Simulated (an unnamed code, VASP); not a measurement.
# Zn2Re (Zn-Re-Zn stack, (111) layers) in two plane-wave programs, part 2 of 2

Wanted: the spread between two codes on one cell, functional and k mesh. The cell is taken from a series of runs on this material, whose earlier steps may have relaxed, scaled, displaced or heated it; both programs get it as it stands.

VASP 6.6.1 and the unnamed code.

So far: The starting structure; the unnamed code: zone-centre phonons, PBE.

### 3. VASP: zone-centre phonons, PBE

Level of this step: PBE; plane waves and PAW (Zn, Re) (VASP).

The same cell, functional, mesh and smearing now go to VASP, with its own data sets.

Lines of VASP's logs that name or quote its potential files are left out.

Input file INCAR:

```
SYSTEM = Zn2Re
PREC = Accurate
ENCUT = 600
EDIFF = 1E-08
NELM = 120
ISMEAR = 1
SIGMA = 0.2
LREAL = .FALSE.
ALGO = Normal
GGA = PE
NBANDS = 21
LASPH = .TRUE.
LORBIT = 11
LWAVE = .FALSE.
LCHARG = .FALSE.
ISIF = 2
IBRION = 8
GGA_COMPAT = .FALSE.
NELMDL = -8
KPAR = 2
```

Input file POSCAR:

```
Zn2Re
1.0
    2.6761914033     -0.0000028095      0.0000000000
   -1.3380932686      2.3176511454      0.0000000000
    0.0000000000      0.0000000000     32.7808944788
Zn Re
2 1
Direct
    1.0000000000      0.0000000000      0.1653401574
    0.6666666666      0.3333333334      0.3072049103
    0.3333333333      0.6666666667      0.2362725338
```

Input file KPOINTS:

```
Automatic mesh
0
Gamma
8 8 1
0 0 0
```

The projector-augmented-wave data sets are Zn and Re (PBE family, release 64).

The run is started by

```
mpirun -np 2 vasp_std
```

Numbers of over 12 decimals in the logs are rounded to 6 here.

Log:

```text
[banner, memory and clock lines left out]
running    2 mpi-ranks, on    1 nodes
 distrk:  each k-point on    1 cores,    2 groups
 distr:  one band on    1 cores,    1 groups

 POSCAR found type information on POSCAR ZnRe
 POSCAR found :  2 types and       3 ions
 LDA part: xc-table for (Slater+PW92), standard interpolation
 POSCAR, INCAR and KPOINTS ok, starting setup
 FFT: planning ... GRIDC
 FFT: planning ... GRID_SOFT
 FFT: planning ... GRID
 WAVECAR not read
 entering main loop
       N       E                     dE             d eps       ncg     rms          rms(c)
DAV:   1     0.164938799629E+03    0.16494E+03   -0.14294E+04   582   0.146E+03
DAV:   2    -0.399779832145E+01   -0.16894E+03   -0.16145E+03   694   0.356E+02
DAV:   3    -0.144542437421E+02   -0.10456E+02   -0.10236E+02   632   0.103E+02
DAV:   4    -0.146522112505E+02   -0.19797E+00   -0.19486E+00   598   0.100E+01
DAV:   5    -0.146653851166E+02   -0.13174E-01   -0.13002E-01   664   0.181E+00
DAV:   6    -0.146655914490E+02   -0.20633E-03   -0.20582E-03   603   0.289E-01
DAV:   7    -0.146656017437E+02   -0.10295E-04   -0.10294E-04   651   0.661E-02
DAV:   8    -0.146656019797E+02   -0.23596E-06   -0.23565E-06   600   0.789E-03    0.260E+01
DAV:   9    -0.138410042832E+02    0.82460E+00   -0.18431E+00   728   0.335E+01    0.117E+01
DAV:  10    -0.136528358566E+02    0.18817E+00   -0.98560E-01   771   0.188E+01    0.177E+00
DAV:  11    -0.136240322385E+02    0.28804E-01   -0.26109E-01   768   0.121E+01    0.110E+00
DAV:  12    -0.136148368919E+02    0.91953E-02   -0.39306E-02   748   0.393E+00    0.400E-01
DAV:  13    -0.136145158263E+02    0.32107E-03   -0.33551E-03   639   0.460E-01    0.663E-02
DAV:  14    -0.136144527950E+02    0.63031E-04   -0.20832E-04   680   0.134E-01    0.202E-02
[...]
DAV:  22    -0.136146466111E+02   -0.21189E-05   -0.13279E-07   366   0.110E-03    0.570E-04
DAV:  23    -0.136146467608E+02   -0.14967E-06   -0.56035E-09   379   0.105E-03    0.110E-04
DAV:  24    -0.136146471751E+02   -0.41435E-06   -0.15911E-08   345   0.655E-04    0.195E-04
DAV:  25    -0.136146472370E+02   -0.61877E-07   -0.26919E-09   327   0.556E-04    0.111E-04
DAV:  26    -0.136146472976E+02   -0.60593E-07   -0.35420E-09   337   0.506E-04    0.156E-04
DAV:  27    -0.136146473598E+02   -0.62177E-07   -0.30386E-09   350   0.401E-04    0.801E-05
DAV:  28    -0.136146473762E+02   -0.16443E-07    0.43498E-10   315   0.253E-04    0.192E-05
DAV:  29    -0.136146473840E+02   -0.78148E-08    0.51765E-10   280   0.311E-04
   1 F= -.13614647E+02 E0= -.13617604E+02  d E =0.887020E-02
 Linear response reoptimize wavefunctions to high precision
DAV:   1    -0.136146473894E+02   -0.53615E-08    0.52807E-10   325   0.211E-04
DAV:   2    -0.136146473892E+02    0.18190E-09    0.58980E-10   275   0.227E-04
DAV:   3    -0.136146473894E+02   -0.15280E-09    0.64619E-10   280   0.161E-04
 Linear response DOF=           4
 Linear response progress:
  Degree of freedom:   1/  4
       N       E                     dE             d eps       ncg     rms          rms(c)
RMM:   2    -0.200687907402E+00   -0.68442E-03   -0.29389E-03  2578   0.569E-01    0.443E-02
RMM:   3    -0.200336407863E+00    0.35150E-03   -0.10796E-04  2780   0.958E-02    0.266E-02
RMM:   4    -0.199881365552E+00    0.45504E-03   -0.41273E-05  3068   0.458E-02    0.319E-03
RMM:   5    -0.199886718016E+00   -0.53525E-05   -0.15430E-06  2869   0.798E-03    0.155E-03
RMM:   6    -0.199879613887E+00    0.71041E-05   -0.22520E-07  3102   0.300E-03    0.323E-04
RMM:   7    -0.199878804853E+00    0.80903E-06   -0.40424E-08  3187   0.837E-04    0.113E-04
RMM:   8    -0.199878654228E+00    0.15063E-06   -0.60038E-09  3165   0.363E-04    0.363E-05
RMM:   9    -0.199878598625E+00    0.55603E-07    0.20255E-09  3150   0.151E-04    0.187E-05
RMM:  10    -0.199878509269E+00    0.89355E-07    0.10957E-09  3166   0.630E-05    0.474E-06
RMM:  11    -0.199878509648E+00   -0.37891E-09    0.18985E-10  3140   0.270E-05    0.194E-06
 first order change of Fermi-energy   0.25131E-04
 force on displaced ion       1 direction 1 :  -0.813  -0.000   0.000
 Linear response progress:
  Degree of freedom:   2/  4
       N       E                     dE             d eps       ncg     rms          rms(c)
RMM:   1    -0.236965649601E+00   -0.23697E+00   -0.24745E-02   596   0.511E+00
RMM:   2    -0.235728373634E+00    0.12373E-02   -0.11610E-02   806   0.103E+00    0.136E-01
RMM:   3    -0.235651074995E+00    0.77299E-04   -0.66261E-04   810   0.222E-01    0.117E-01
RMM:   4    -0.235547137707E+00    0.10394E-03   -0.99663E-05   806   0.115E-01    0.223E-02
RMM:   5    -0.235495496855E+00    0.51641E-04   -0.76879E-05   808   0.800E-02    0.598E-03
RMM:   6    -0.235498628877E+00   -0.31320E-05   -0.18778E-06   906   0.229E-02    0.368E-03
RMM:   7    -0.235505700086E+00   -0.70712E-05   -0.27235E-06   839   0.938E-03    0.166E-03
RMM:   8    -0.235509250089E+00   -0.35500E-05   -0.93354E-07   824   0.412E-03    0.110E-03
RMM:   9    -0.235510420028E+00   -0.11699E-05   -0.36178E-07   928   0.152E-03    0.346E-04
RMM:  10    -0.235510196288E+00    0.22374E-06   -0.15643E-08   929   0.599E-04    0.124E-04
RMM:  11    -0.235510391563E+00   -0.19528E-06   -0.44215E-08   881   0.276E-04    0.973E-05
RMM:  12    -0.235510579523E+00   -0.18796E-06   -0.11396E-08   843   0.319E-04    0.524E-05
RMM:  13    -0.235511295598E+00   -0.71608E-06    0.62390E-09   861   0.269E-04    0.343E-05
RMM:  14    -0.235511440508E+00   -0.14491E-06   -0.89788E-09   860   0.115E-04    0.209E-05
RMM:  15    -0.235511561458E+00   -0.12095E-06    0.74467E-09   867   0.120E-04    0.115E-05
RMM:  16    -0.235511553321E+00    0.81373E-08   -0.15084E-08   940   0.441E-05    0.765E-06
 first order change of Fermi-energy  -0.16427E+00
 force on displaced ion       1 direction 3 :  -0.000   0.000  -4.432
 Linear response progress:
  Degree of freedom:   3/  4
       N       E                     dE             d eps       ncg     rms          rms(c)
RMM:   1    -0.757804685078E-01   -0.75780E-01   -0.46241E+00   941   0.984E+01
RMM:   2    -0.141626991955E+00   -0.65847E-01   -0.76120E-02  1895   0.147E+00    0.150E-01
RMM:   3    -0.140641340833E+00    0.98565E-03   -0.17711E-03  1917   0.253E-01    0.971E-02
RMM:   4    -0.139623821979E+00    0.10175E-02   -0.12672E-03  1887   0.228E-01    0.210E-02
RMM:   5    -0.139657086659E+00   -0.33265E-04   -0.57198E-05  1975   0.493E-02    0.121E-02
RMM:   6    -0.139651864298E+00    0.52224E-05   -0.11665E-05  1914   0.203E-02    0.546E-03
RMM:   7    -0.139650560852E+00    0.13034E-05   -0.45252E-06  1933   0.137E-02    0.360E-04
RMM:   8    -0.139650688119E+00   -0.12727E-06   -0.11533E-06  2072   0.334E-03    0.261E-04
RMM:   9    -0.139650990481E+00   -0.30236E-06   -0.36721E-07  2069   0.139E-03    0.780E-05
RMM:  10    -0.139651125475E+00   -0.13499E-06   -0.14729E-07  2148   0.592E-04    0.353E-05
RMM:  11    -0.139651065445E+00    0.60030E-07   -0.66155E-08  2074   0.276E-04    0.259E-05
RMM:  12    -0.139650911096E+00    0.15435E-06   -0.72216E-08  2021   0.160E-04    0.546E-06
RMM:  13    -0.139650856952E+00    0.54143E-07   -0.15418E-07  2060   0.860E-05    0.786E-06
RMM:  14    -0.139650857684E+00   -0.73145E-09   -0.46249E-08  1894   0.544E-05    0.284E-06
 first order change of Fermi-energy  -0.19073E-03
 force on displaced ion       3 direction 1 :  -1.529   0.000   0.000
 Linear response progress:
  Degree of freedom:   4/  4
       N       E                     dE             d eps       ncg     rms          rms(c)
RMM:   1    -0.156530912243E+00   -0.15653E+00   -0.54599E+00   494   0.103E+02
RMM:   2    -0.228328614191E+00   -0.71798E-01   -0.11360E-01   842   0.206E+00    0.174E-01
RMM:   3    -0.225172217867E+00    0.31564E-02   -0.90538E-03   959   0.471E-01    0.995E-02
RMM:   4    -0.224677891108E+00    0.49433E-03   -0.91562E-04  1004   0.187E-01    0.336E-02
RMM:   5    -0.224717325275E+00   -0.39434E-04   -0.27242E-04   969   0.715E-02    0.662E-03
RMM:   6    -0.224688511851E+00    0.28813E-04   -0.78374E-05   994   0.242E-02    0.338E-03
RMM:   7    -0.224678451292E+00    0.10061E-04   -0.22323E-05  1009   0.115E-02    0.178E-03
RMM:   8    -0.224673086283E+00    0.53650E-05   -0.44084E-06   995   0.463E-03    0.532E-04
RMM:   9    -0.224672620451E+00    0.46583E-06   -0.30981E-06  1009   0.162E-03    0.255E-04
RMM:  10    -0.224670675571E+00    0.19449E-05   -0.15339E-06   990   0.983E-04    0.110E-04
RMM:  11    -0.224669855816E+00    0.81975E-06   -0.60509E-07   999   0.338E-04    0.698E-05
RMM:  12    -0.224670036238E+00   -0.18042E-06   -0.42392E-07   953   0.209E-04    0.390E-05
RMM:  13    -0.224670308012E+00   -0.27177E-06   -0.12284E-07  1010   0.173E-04    0.266E-05
RMM:  14    -0.224670227202E+00    0.80810E-07   -0.64499E-09   992   0.630E-05    0.166E-05
RMM:  15    -0.224670095194E+00    0.13201E-06    0.15836E-08  1008   0.110E-04    0.139E-05
RMM:  16    -0.224670135788E+00   -0.40594E-07    0.26956E-08   987   0.542E-05    0.715E-06
RMM:  17    -0.224670138464E+00   -0.26757E-08   -0.20790E-08  1049   0.420E-05    0.345E-06
 first order change of Fermi-energy   0.19460E-03
 force on displaced ion       3 direction 3 :  -0.000  -0.000  -7.932
 Linear response finished
```

From OUTCAR (step 3):

```text
ion  position               nearest neighbor table
   1  0.000  0.000  0.165-   3 2.79   3 2.79   3 2.79
   2  0.667  0.333  0.307-   3 2.79   3 2.79   3 2.79
   3  0.333  0.667  0.236-   1 2.79   1 2.79   1 2.79   2 2.79   2 2.79   2 2.79

  LATTYP: Found a hexagonal cell.
 ALAT       =     2.6761914033
 C/A-ratio  =    12.2490844408

 Subroutine GETGRP returns: Found 12 space group operations
 (whereof  6 operations were pure point group operations)

The static configuration has the point symmetry C_3v.
 The point group associated with its full space group is D_3d.

 Found     10 irreducible k-points:

   k-points           NKPTS =     10   k-points in BZ     NKDIM =     10   number of bands    NBANDS=     21

   dimension x,y,z NGX =    24 NGY =   24 NGZ =  270
   dimension x,y,z NGXF=    48 NGYF=   48 NGZF=  540

   ENCUT  =  600.0 eV  44.10 Ry    6.64 a.u.   5.35  5.35 65.47*2*pi/ulx,y,z

   NELECT =      31.0000    total number of electrons

 k-points in reciprocal lattice and weights: Automatic mesh
   0.00000000  0.00000000  0.00000000       0.016
   0.12500000 -0.00000000  0.00000000       0.094
   0.25000000 -0.00000000  0.00000000       0.094
   0.37500000 -0.00000000  0.00000000       0.094
   0.50000000 -0.00000000  0.00000000       0.047
   0.12500000  0.12500000  0.00000000       0.094
   0.25000000  0.12500000  0.00000000       0.188
   0.37500000  0.12500000  0.00000000       0.188
   0.25000000  0.25000000  0.00000000       0.094
   0.37500000  0.25000000  0.00000000       0.094

 average (electrostatic) potential at core
       1 -42.1112       2 -42.1112       3 -49.9912

  Total        0.0877151      0.0877151     -0.1691919     -0.0000000      0.0000000      0.0000000
  in kB        0.6911929      0.6911929     -1.3332279     -0.0000000      0.0000000      0.0000000
  external PRESSURE =       0.0163860 kB  Pullay stress =       0.0000000 kB

  energy-cutoff  :      600.00
  volume of cell :      203.32
      direct lattice vectors                 reciprocal lattice vectors
     2.676191403 -0.000002809  0.000000000     0.373665577  0.215735399  0.000000000
    -1.338093269  2.317651145  0.000000000     0.000000453  0.431471582  0.000000000
     0.000000000  0.000000000 32.780894479     0.000000000  0.000000000  0.030505574

 POSITION                                       TOTAL-FORCE (eV/Angst)
 -----------------------------------------------------------------------------------
      0.00000      0.00000      5.42000        -0.000000      0.000000      0.033086
      1.33810      0.77255     10.07045         0.000000      0.000000     -0.033086
      0.00000      1.54510      7.74522         0.000000     -0.000000      0.000000
 -----------------------------------------------------------------------------------
    total drift:                               -0.000000     -0.000000     -0.000102

 Eigenvectors and eigenvalues of the dynamical matrix
 ----------------------------------------------------

   1 f  =    5.020720 THz    31.546116 2PiTHz  167.473202 cm-1    20.764021 meV
             X         Y         Z           dx          dy          dz
      0.000000  0.000000  5.419998    -0.000000   -0.000000    0.541743
      1.338097  0.772549 10.070452    -0.000000   -0.000000    0.541743
      0.000002  1.545100  7.745225     0.000000    0.000000   -0.642673

   2 f  =    4.281769 THz    26.903148 2PiTHz  142.824439 cm-1    17.707966 meV
             X         Y         Z           dx          dy          dz
      0.000000  0.000000  5.419998    -0.000000    0.000000   -0.707107
      1.338097  0.772549 10.070452    -0.000000   -0.000000    0.707107
      0.000002  1.545100  7.745225    -0.000000   -0.000000    0.000000

   3 f  =    2.184766 THz    13.727291 2PiTHz   72.875955 cm-1     9.035463 meV
             X         Y         Z           dx          dy          dz
      0.000000  0.000000  5.419998    -0.369950    0.390961   -0.000000
      1.338097  0.772549 10.070452    -0.369950    0.390961   -0.000000
      0.000002  1.545100  7.745225     0.445738   -0.471053   -0.000000

   4 f  =    2.184766 THz    13.727291 2PiTHz   72.875955 cm-1     9.035463 meV
             X         Y         Z           dx          dy          dz
      0.000000  0.000000  5.419998    -0.390961   -0.369950    0.000000
      1.338097  0.772549 10.070452    -0.390961   -0.369950    0.000000
      0.000002  1.545100  7.745225     0.471053    0.445738    0.000000

   5 f  =    1.820096 THz    11.436000 2PiTHz   60.711864 cm-1     7.527308 meV
             X         Y         Z           dx          dy          dz
      0.000000  0.000000  5.419998    -0.486006    0.513613   -0.000000
      1.338097  0.772549 10.070452     0.486006   -0.513613    0.000000
      0.000002  1.545100  7.745225     0.000000   -0.000000   -0.000000

   6 f  =    1.820096 THz    11.436000 2PiTHz   60.711864 cm-1     7.527308 meV
             X         Y         Z           dx          dy          dz
      0.000000  0.000000  5.419998    -0.513613   -0.486006    0.000000
      1.338097  0.772549 10.070452     0.513613    0.486006   -0.000000
      0.000002  1.545100  7.745225    -0.000000    0.000000   -0.000000

   7 f/i=    0.002328 THz     0.014630 2PiTHz    0.077670 cm-1     0.009630 meV
             X         Y         Z           dx          dy          dz
      0.000000  0.000000  5.419998     0.000000    0.000000    0.454439
      1.338097  0.772549 10.070452     0.000000    0.000000    0.454439
      0.000002  1.545100  7.745225     0.000000    0.000000    0.766140

   8 f/i=    0.017729 THz     0.111394 2PiTHz    0.591373 cm-1     0.073321 meV
             X         Y         Z           dx          dy          dz
      0.000000  0.000000  5.419998     0.388707    0.243297   -0.000000
      1.338097  0.772549 10.070452     0.388707    0.243297   -0.000000
      0.000002  1.545100  7.745225     0.645232    0.403860   -0.000000

   9 f/i=    0.017729 THz     0.111394 2PiTHz    0.591373 cm-1     0.073321 meV
             X         Y         Z           dx          dy          dz
      0.000000  0.000000  5.419998     0.243297   -0.388707    0.000000
      1.338097  0.772549 10.070452     0.243297   -0.388707    0.000000
      0.000002  1.545100  7.745225     0.403860   -0.645232    0.000000

 ELASTIC MODULI CONTR FROM IONIC RELAXATION (kBar)
 Direction    XX          YY          ZZ          XY          YZ          ZX
 --------------------------------------------------------------------------------
 XX         -70.4121    -41.8129   -153.1416      0.0000     32.7039      0.0001
 YY         -41.8129    -70.4121   -153.1416      0.0000    -32.7039     -0.0001
 ZZ        -153.1416   -153.1416   -417.9523      0.0000     -0.0000      0.0000
 XY           0.0000      0.0000      0.0000    -14.2996     -0.0001     37.7989
 YZ          32.7039    -32.7039     -0.0000     -0.0001    -74.7952      0.0000
 ZX           0.0001     -0.0001      0.0000     37.7989      0.0000    -99.9158
 --------------------------------------------------------------------------------
```

The data set Re keeps the semicore shell frozen, which is cheaper and a little less accurate.

### 4. Side by side

Known differences besides the potentials themselves: the unnamed code cuts the interaction across the vacuum, VASP repeats the sheet without a dipole correction; VASP's run holds the zone centre alone; the data sets hold 39 valence electrons in the unnamed code (on its PAW soft_1 files) and 31 in VASP; the cutoff is 420 eV in the unnamed code and 600 eV in VASP. Total energies have different zeros and are not compared.

Compared:

```
                  quantity  unnamed  VASP  difference
optical mode 1 to 2 (cm⁻¹)    63.3   60.7     +4.33 %
optical mode 3 to 4 (cm⁻¹)    73.7   72.9     +1.17 %
     optical mode 5 (cm⁻¹)   142.5  142.8     -0.22 %
     optical mode 6 (cm⁻¹)   166.5  167.5     -0.59 %
```

Modes are paired by rising frequency, not by their patterns, so a pair may set unlike modes beside each other; they are those without the splitting of longitudinal modes. Where the cell holds vacuum, a pressure given here is an average over it and none of the material.

### 5. Outcome

```yaml
r_m_s_difference_of_the_optical_zone_centre_modes_each_program_s_sorted_by_frequency_zone_centre_phonons_pbe: 1.7 cm⁻¹
difference_in_optical_mode_1_to_2_zone_centre_phonons_pbe: +4.3 %
```

**Reading.** The r.m.s. difference of the optical zone-centre modes, each program's sorted by frequency is 1.7 cm⁻¹ (zone-centre phonons, PBE). The data sets hold unlike numbers of valence electrons (39 in the unnamed code and 31 in VASP), so part of the differences may come from the potentials. Among the rows given in per cent, the largest difference of the zone-centre phonons, PBE pair is in optical mode 1 to 2, +4.3 %. Such differences can come from data sets, numerical settings and the points named under the comparisons, not from the functional's error against experiment.

[Lines on the potential files, build, host, timing and source positions are cut from VASP's logs without a mark.]

[Logs are printed without paths, hosts, clocks, repeated set-up lines and the standing remarks that a program may print on its own settings, such as how far it seeks lower states.]

[Hosts, paths, dates, database ids (printed as entryN), source tags and the programs' standing remarks are cut or masked in the printed files.]

[VASP runs that did not converge can be left out without a line of their own.]
